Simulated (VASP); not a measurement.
Energy against volume of Sn (diamond). Calculation: rev-vdW-DF2, VASP's PBE PAW potentials (set 64) (plane waves; VASP). Settings: 520 eV cut-off, 10×10×10 Γ-centred mesh, first-order Methfessel-Paxton smearing of 0.10 eV, potentials Sn_d.

```csv
V (Å³/atom),E (eV/atom)
33.867,-0.96323
34.947,-0.97650
36.028,-0.98094
37.109,-0.97780
```

### Question
Fit these four points and predict the energy of the run at 38.190 Å³/atom.

### Answer
A cubic in V^(−2/3), the third-order Birch-Murnaghan form, passes through the four points with V0 = 36.09 Å³/atom and B0 = 37 GPa, and gives -0.9682 eV/atom there. The run gave -0.9682 eV/atom, -0.0 meV/atom from the fit; all five points give B0 = 37 GPa.

The compound is Sn in the diamond structure, grey tin, stable below 13 °C. It was relaxed first, which changed the volume by +6 %.
